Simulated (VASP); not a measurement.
All values below come from PBE GGA with D3 dispersion (Becke-Johnson damping), VASP's PBE PAW potentials (set 64) (plane waves; VASP).

The input files of a VASP run:

INCAR:
```
ALGO = Normal
EDIFF = 1E-6
EDIFFG = -0.02
ENCUT = 520
GGA = PE
IBRION = 2
ISIF = 3
ISMEAR = 0
IVDW = 12
LASPH = T
LCHARG = F
LMAXMIX = 4
LREAL = F
LWAVE = F
NELM = 100
NSW = 60
PREC = Accurate
SIGMA = 0.05
SYSTEM = CdI2
```

File POSCAR:
```
CdI2
1.0
  2.1320918219  -3.6928916548   0.0000000000
  2.1320918219   3.6928916548   0.0000000000
  0.0000000000   0.0000000000   6.8936892402
Cd I
1 2
Direct
  0.0000000000   0.0000000000   0.0000000000
  0.3333330000   0.6666670000   0.2498819520
  0.6666670000   0.3333330000   0.7501180480
```

KPOINTS:
```
Regular mesh
0
Gamma
  6 6 3
0 0 0
```

POTCAR, in this order: Cd I (PBE.64 set). Program: vasp_std.

What VASP printed:

### OSZICAR
```
       N       E                     dE             d eps       ncg     rms          rms(c)
DAV:   1     0.158897550824E+03    0.15890E+03   -0.11569E+04   578   0.130E+03
DAV:   2     0.257852532163E+01   -0.15632E+03   -0.15385E+03   735   0.273E+02
DAV:   3    -0.571177495586E+01   -0.82903E+01   -0.82790E+01   652   0.656E+01
DAV:   4    -0.583984156821E+01   -0.12807E+00   -0.12806E+00   945   0.748E+00
DAV:   5    -0.584019237163E+01   -0.35080E-03   -0.35080E-03   711   0.393E-01    0.648E+00
DAV:   6    -0.552598001729E+01    0.31421E+00   -0.70652E-01   591   0.882E+00    0.539E+00
DAV:   7    -0.550145032491E+01    0.24530E-01   -0.23709E-01   686   0.320E+00    0.216E+00
DAV:   8    -0.550105292938E+01    0.39740E-03   -0.30160E-02   623   0.209E+00    0.422E-01
DAV:   9    -0.550095018663E+01    0.10274E-03   -0.31265E-03   700   0.648E-01    0.132E-01
DAV:  10    -0.550097089915E+01   -0.20713E-04   -0.35637E-04   647   0.205E-01    0.355E-02
DAV:  11    -0.550098173066E+01   -0.10832E-04   -0.29540E-05   694   0.493E-02    0.167E-02
DAV:  12    -0.550098242713E+01   -0.69647E-06   -0.21718E-06   611   0.138E-02
   1 F= -.64834964E+01 E0= -.64834964E+01  d E =-.648350E+01
       N       E                     dE             d eps       ncg     rms          rms(c)
DAV:   1    -0.550149782235E+01   -0.51609E-03   -0.13674E-01   588   0.361E+00    0.534E-01
DAV:   2    -0.549655308110E+01    0.49447E-02   -0.12395E-02   586   0.135E+00    0.183E-01
DAV:   3    -0.549584591174E+01    0.70717E-03   -0.17032E-03   625   0.336E-01    0.148E-01
DAV:   4    -0.549574198771E+01    0.10392E-03   -0.18773E-04   650   0.817E-02    0.457E-02
DAV:   5    -0.549573570119E+01    0.62865E-05   -0.51297E-05   649   0.737E-02    0.225E-02
DAV:   6    -0.549573641703E+01   -0.71584E-06   -0.59237E-06   613   0.271E-02
   2 F= -.64839671E+01 E0= -.64839671E+01  d E =-.470694E-03
       N       E                     dE             d eps       ncg     rms          rms(c)
DAV:   1    -0.549435936763E+01    0.13763E-02   -0.27185E-02   589   0.162E+00    0.239E-01
DAV:   2    -0.549337690572E+01    0.98246E-03   -0.24545E-03   585   0.602E-01    0.818E-02
DAV:   3    -0.549323777689E+01    0.13913E-03   -0.33413E-04   636   0.150E-01    0.667E-02
DAV:   4    -0.549321910545E+01    0.18671E-04   -0.38072E-05   647   0.365E-02    0.208E-02
DAV:   5    -0.549321870733E+01    0.39812E-06   -0.10370E-05   619   0.330E-02    0.988E-03
DAV:   6    -0.549321894380E+01   -0.23647E-06   -0.11414E-06   313   0.123E-02
   3 F= -.64840026E+01 E0= -.64840026E+01  d E =-.506240E-03
       N       E                     dE             d eps       ncg     rms          rms(c)
DAV:   1    -0.549245177166E+01    0.76694E-03   -0.40090E-02   580   0.143E+00    0.165E-01
DAV:   2    -0.549216569487E+01    0.28608E-03   -0.19404E-03   680   0.417E-01    0.524E-02
DAV:   3    -0.549210053600E+01    0.65159E-04   -0.13556E-04   710   0.968E-02    0.360E-02
DAV:   4    -0.549208833638E+01    0.12200E-04   -0.19155E-05   641   0.306E-02    0.146E-02
DAV:   5    -0.549208819759E+01    0.13879E-06   -0.34876E-06   577   0.154E-02
   4 F= -.64843802E+01 E0= -.64843802E+01  d E =-.377535E-03
       N       E                     dE             d eps       ncg     rms          rms(c)
DAV:   1    -0.549084796096E+01    0.12404E-02   -0.10157E-01   580   0.229E+00    0.263E-01
DAV:   2    -0.549012414814E+01    0.72381E-03   -0.49156E-03   673   0.663E-01    0.828E-02
DAV:   3    -0.548995876584E+01    0.16538E-03   -0.34570E-04   718   0.155E-01    0.568E-02
DAV:   4    -0.548992663964E+01    0.32126E-04   -0.47928E-05   631   0.485E-02    0.231E-02
DAV:   5    -0.548992545838E+01    0.11813E-05   -0.88275E-06   714   0.245E-02    0.101E-02
DAV:   6    -0.548992580332E+01   -0.34494E-06   -0.99356E-07   301   0.971E-03
   5 F= -.64846188E+01 E0= -.64846188E+01  d E =-.616168E-03
```

### OUTCAR
```
------------------------ aborting loop because EDIFF is reached ----------------------------------------
 Edisp (eV)   -0.99469
  FORCE on cell =-STRESS in cart. coord.  units (eV):
  Direction    XX          YY          ZZ          XY          YZ          ZX
  --------------------------------------------------------------------------------------
  Total       0.04005     0.04005    -0.05906    -0.00000     0.00000    -0.00000
  in kB       0.59796     0.59796    -0.88174    -0.00000     0.00000    -0.00000
  external pressure =        0.10 kB  Pullay stress =        0.00 kB
  volume of cell :      107.32
      direct lattice vectors                 reciprocal lattice vectors
     2.120594164 -3.672977122  0.000000000     0.235782975 -0.136129353  0.000000000
     2.120594164  3.672977122 -0.000000000     0.235782975  0.136129353 -0.000000000
    -0.000000000  0.000000000  6.889475302    -0.000000000  0.000000000  0.145148935
  FREE ENERGIE OF THE ION-ELECTRON SYSTEM (eV)
  ---------------------------------------------------
  free  energy   TOTEN  =        -6.4846188001 eV

  energy  without entropy=       -6.4846188001  energy(sigma->0) =       -6.48461880

 reached required accuracy - stopping structural energy minimisation
```
(Selected blocks of OUTCAR.)

**CONTCAR**
```
CdI2
   1.00000000000000
     2.1205941638560879   -3.6729771221595335    0.0000000000000000
     2.1205941638560879    3.6729771221595335   -0.0000000000000000
    -0.0000000000000000    0.0000000000000001    6.8894753019350405
  Cd              I
     1     2
Direct
     0.0000000000000000    0.0000000000000000    1.0000000000000000
     0.3333330000000032    0.6666669999999968    0.2518289782826272
     0.6666669999999968    0.3333330000000032    0.7481710217173727
```

The compound is CdI2 in the 1T layered structure. This run relaxes it. Symmetry was kept, so distortions that lower it aren't found. The start is the result of an earlier pass.
